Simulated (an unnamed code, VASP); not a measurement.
# SnO2 in two plane-wave programs, part 2 of 2

One calculation is typed for both programs; each brings its own data sets. How far apart do they land? Of the first pair: The structure shown is the end of the unnamed-code relaxation below.

VASP 6.6.1 and the unnamed code.

So far. Step 3 (VASP: single point, PBE, relaxed atoms in a fixed cell …): The run ends at a pressure of -0.27 GPa, with forces up to 0.052 eV/Å.

### 6. VASP: single point, PBE, relaxed atoms in a fixed cell, pair 2

Level of this step: PBE; plane waves and PAW (Sn_d, O) (VASP).

The same cell, functional and mesh now go to VASP, with its own data sets.

INCAR reads:

```
SYSTEM = SnO2
PREC = Accurate
ENCUT = 520
EDIFF = 1E-06
NELM = 120
ISMEAR = 0
SIGMA = 0.01
LREAL = .FALSE.
ALGO = Normal
GGA = PE
NBANDS = 19
LORBIT = 11
LWAVE = .FALSE.
LCHARG = .FALSE.
ISIF = 2
LDIPOL = .TRUE.
IDIPOL = 3
DIPOL = 0.5 0.5 0.353
LVHAR = .TRUE.
LASPH = .TRUE.
GGA_COMPAT = .FALSE.
EFERMI = MIDGAP
NELMDL = -8
KPAR = 2
```

POSCAR reads:

```
SnO2
1.0
    3.2272770113      0.0000000000      0.0000000000
   -1.6136385057      2.8787509932      0.0000000000
    0.0000000000      0.0000000000     28.3080000000
Sn O
1 2
Direct
    0.0000000000      0.0000000000      0.3532570298
    0.3337600890      0.6675201781      0.3882423654
    0.6662399110      0.3324798219      0.3182716942
```

KPOINTS reads:

```
Automatic mesh
0
Gamma
9 9 1
0 0 0
```

The projector-augmented-wave data sets are Sn_d and O (PBE family, release 64).

Run with:

```bash
$ mpirun -np 2 vasp_std
```

Numbers of over 12 decimals in the logs are rounded to 6 here.

What it wrote:

```text
[... set-up lines as in an earlier step ...]
 entering main loop
       N       E                     dE             d eps       ncg     rms          rms(c)
DAV:   1     0.232167148999E+03    0.23217E+03   -0.11635E+04  1142   0.111E+03
DAV:   2     0.142805315800E+02   -0.21789E+03   -0.21085E+03  1308   0.269E+02
DAV:   3    -0.203690711452E+02   -0.34650E+02   -0.34564E+02  1253   0.127E+02
DAV:   4    -0.211911495237E+02   -0.82208E+00   -0.82165E+00  1295   0.231E+01
[...]
DAV:  22    -0.181579243445E+02   -0.20338E-05   -0.24205E-08  1143   0.104E-03    0.318E-04
DAV:  23    -0.181579254586E+02   -0.11141E-05   -0.11315E-08   984   0.748E-04    0.115E-04
DAV:  24    -0.181579259867E+02   -0.52814E-06   -0.46002E-09   987   0.462E-04
   1 F= -.18157926E+02 E0= -.18157926E+02  d E =0.000000E+00
```

OUTCAR, selected parts (step 6):

```text
  Total       -0.3775490     -1.8108383      0.0455133      0.0000000     -0.0133868      0.0000000
  in kB       -2.3000349    -11.0316566      0.2772679      0.0000000     -0.0815526      0.0000000
  external PRESSURE =      -4.3514745 kB  Pullay stress =       0.0000000 kB

 POSITION                                       TOTAL-FORCE (eV/Angst)
 -----------------------------------------------------------------------------------
      0.00000      0.00000     10.00000         0.000000      0.000000      0.000000
     -0.00000      1.92162     10.99036         0.000000     -0.006838      0.050435
      1.61364      0.95713      9.00964        -0.000000      0.006838     -0.050435
 -----------------------------------------------------------------------------------
    total drift:                               -0.000001     -0.000000      0.000017

  FREE ENERGIE OF THE ION-ELECTRON SYSTEM (eV)
  ---------------------------------------------------
  free  energy   TOTEN  =       -18.1579259867 eV

  energy  without entropy=      -18.1579259867  energy(sigma->0) =      -18.15792599

[... 1 part as in an earlier step ...]

[... 2 further parts left out ...]
[key lines of the parts left out:]
E-fermi :  -5.1178
```

The run ends at a pressure of -0.44 GPa, with forces up to 0.051 eV/Å.

### 7. Differences

Compared:

| quantity | unnamed code | VASP | difference |
| --- | --- | --- | --- |
| gap on the k mesh (eV) | 2.348 | 2.328 | +0.021 |

Forces (eV/Å; atoms numbered as in POSCAR):

| atom | unnamed code x, y, z | VASP x, y, z |
| --- | --- | --- |
| Sn1 | 0.000, 0.000, 0.000 | 0.000, 0.000, 0.000 |
| O2 | 0.000, 0.000, 0.000 | 0.000, -0.007, 0.050 |
| O3 | 0.000, 0.000, 0.000 | 0.000, 0.007, -0.050 |

The forces differ by 24 meV/Å r.m.s., where the r.m.s. force is 0.000 eV/Å in the unnamed code and 0.024 eV/Å in VASP: the atoms lie near their places of rest in the unnamed code, so a percentage would say little (all taken over all components). A gap on the mesh is an upper bound, since the band edges may lie between its points. Where the cell holds vacuum, a pressure given here is an average over it and none of the material.

### 8. The unnamed code: relaxation, PBE

The two programs are compared at the cell with which this relaxation starts, whose forces are those of its first step.

The structure compared here is the start of the unnamed-code relaxation; VASP solves that cell, so the two are compared at the walk's first step.

input.yaml reads:

```yaml
crystal:
  lattice:
    - [3.2272770113, 0.0, 0.0]
    - [-1.6136385057, 2.7390057992, 0.0]
    - [0.0, 0.0, 28.308]
  atoms:
    - { symbol: Sn, position: [0.0, 0.0, 0.3532570298] }
    - { symbol: O, position: [0.3334513622, 0.6669027243, 0.3892442242] }
    - { symbol: O, position: [0.6665486378, 0.3330972757, 0.3172698354] }
  periodic: [true, true, false]
kpoints:
  mp_grid: { grid: [9, 9, 1] }
hamiltonian:
  xc: pbe
  pseudopotentials: { kind: paw, paw: { folder: soft_1 } }
scf:
  occupations: { method: fixed }
output:
  forces: true
  stress: true
  eigenvalues: true
relax:
  adjacent_minimum: "off"
  f_tol: 0.001
  max_steps: 60
```

Run with:

```bash
$ dft run input.yaml --threads 4 --pin off --max-ram 16384MiB --backend cpu --events-out ev --progress --plain --runs-dir out
```

What it wrote:

```text
[...]
Crystal: 3 atoms, lattice volume = 250.229 Å³
Basis set: ecut = 420 eV, 4907 PW (Γ), exchange–correlation on 48×48×384 points (8 copies of the dense FFT grid, shifted against one another)
Bands: 17, of which v1, the nominal top of the filled ones, is band 13 counted from 1 (12 counted from 0)
Symmetry: 4 space group operations
[...]
--- Relaxed structure (5 steps of the walk, 5 accepted, 0 SCFs on fresh bases) ---
  F+E_penalty+E_count = -7158.59922280 eV   max|allowed force component| = 3.032e-5 eV/Å
  cell:  # Å, volume = 250.2294 Å³
    - [3.2272770113, 2.945672027022533e-11, 0.0]
    - [-1.613638505675, 2.739006, 0.0]
    - [0.0, 0.0, 28.308]
  atoms:
    - { symbol: Sn, position: [0, 0, 0.353257] }
    - { symbol: O, position: [0.333701, 0.667403, 0.389509] }
    - { symbol: O, position: [0.666299, 0.332597, 0.317005] }
[key lines of the parts left out:]
SCF converged after 4 iterations
Free energy (F): -7158.599223 eV
Fermi energy:    -8.410318 eV
P = ½ c Tr σ = 1.7284 N/m
```

Wall time 8.7 s (4 threads of Arm Neoverse V2, shared host); peak memory 0.53 GiB.

### 9. VASP: single point, PBE, start cell, pair 3

The same cell, functional and mesh now go to VASP, with its own data sets.

INCAR is that of step 6.

POSCAR reads:

```
SnO2
1.0
    3.2272770113      0.0000000000      0.0000000000
   -1.6136385057      2.7390057992      0.0000000000
    0.0000000000      0.0000000000     28.3080000000
Sn O
1 2
Direct
    0.0000000000      0.0000000000      0.3532570298
    0.3334513567      0.6669027134      0.3892442066
    0.6665486433      0.3330972866      0.3172698530
```

KPOINTS is that of step 6.

Run with:

```bash
$ mpirun -np 2 vasp_std
```

What it wrote:

```text
[... set-up lines as in an earlier step ...]
 entering main loop
       N       E                     dE             d eps       ncg     rms          rms(c)
DAV:   1     0.235470567189E+03    0.23547E+03   -0.11726E+04  1110   0.112E+03
DAV:   2     0.132123019225E+02   -0.22226E+03   -0.21412E+03  1308   0.268E+02
DAV:   3    -0.203493213259E+02   -0.33562E+02   -0.33366E+02  1220   0.128E+02
DAV:   4    -0.211459384132E+02   -0.79662E+00   -0.79616E+00  1327   0.235E+01
[...]
DAV:  22    -0.181626358551E+02   -0.13733E-05   -0.14275E-08  1195   0.888E-04    0.190E-04
DAV:  23    -0.181626374386E+02   -0.15835E-05   -0.13661E-08   948   0.622E-04    0.626E-05
DAV:  24    -0.181626378654E+02   -0.42681E-06   -0.32983E-09  1044   0.613E-04
   1 F= -.18162638E+02 E0= -.18162638E+02  d E =0.000000E+00
```

Hardware: 2 MPI ranks of Intel Xeon Platinum 8375C at 2.90GHz (Ice Lake), shared host.

Parts of OUTCAR (step 9):

```text
  Total        0.7922528      1.8700934      0.2775191     -0.0000000      0.0445423     -0.0000000
  in kB        5.0726626     11.9738965      1.7769088     -0.0000000      0.2851969     -0.0000000
  external PRESSURE =       6.2744893 kB  Pullay stress =       0.0000000 kB

 POSITION                                       TOTAL-FORCE (eV/Angst)
 -----------------------------------------------------------------------------------
      0.00000      0.00000     10.00000         0.000000      0.000000      0.000000
     -0.00000      1.82665     11.01873        -0.000000      0.021913      0.163448
      1.61364      0.91236      8.98127         0.000000     -0.021913     -0.163448
 -----------------------------------------------------------------------------------
    total drift:                                0.000000     -0.000002      0.000187

  FREE ENERGIE OF THE ION-ELECTRON SYSTEM (eV)
  ---------------------------------------------------
  free  energy   TOTEN  =       -18.1626378654 eV

  energy  without entropy=      -18.1626378654  energy(sigma->0) =      -18.16263787

[... 1 part as in an earlier step ...]

[... 2 further parts left out ...]
[key lines of the parts left out:]
E-fermi :  -5.0097
```

The run ends at a pressure of 0.63 GPa, with forces up to 0.16 eV/Å.

### 10. Side by side

Forces (eV/Å; atoms numbered as in POSCAR):

| atom | unnamed code x, y, z | VASP x, y, z |
| --- | --- | --- |
| Sn1 | 0.000, 0.000, 0.000 | 0.000, 0.000, 0.000 |
| O2 | 0.000, 0.017, 0.104 | 0.000, 0.022, 0.163 |
| O3 | 0.000, -0.017, -0.104 | 0.000, -0.022, -0.163 |

The forces differ by 28 meV/Å r.m.s., which is 36.2 % of the r.m.s. force of 0.078 eV/Å (both taken over all components). Where the cell holds vacuum, a pressure given here is an average over it and none of the material.

### 11. What came out

```
r.m.s. force difference (single point, PBE, relaxed atoms in a fixed cell, pair 1) : 25 meV/Å
r.m.s. force difference (single point, PBE, relaxed atoms in a fixed cell, pair 2) : 24 meV/Å
r.m.s. force difference (single point, PBE, start cell, pair 3)                    : 28 meV/Å
```

In words: The r.m.s. force difference is 28 meV/Å (single point, PBE, start cell, pair 3), beyond the 12 meV/Å picked in this series as the mark of a large difference. What causes the difference of the single point, PBE, relaxed atoms in a fixed cell, pair 1 pair stays open here. What causes the difference of the single point, PBE, relaxed atoms in a fixed cell, pair 2 pair stays open here. What causes the difference of the single point, PBE, start cell, pair 3 pair stays open here. 13 further pairs of this series are not shown here. How closely two codes agree says nothing of how well the functional describes the real material.

[Lines on the potential files, build, host, timing and source positions are cut from VASP's logs without a mark.]

[Logs are printed without paths, hosts, clocks, repeated set-up lines and the standing remarks that a program may print on its own settings, such as how far it seeks lower states.]

[Hosts, paths, dates, database ids (printed as entryN), source tags and the programs' standing remarks are cut or masked in the printed files.]

[VASP runs that did not converge can be left out without a line of their own.]
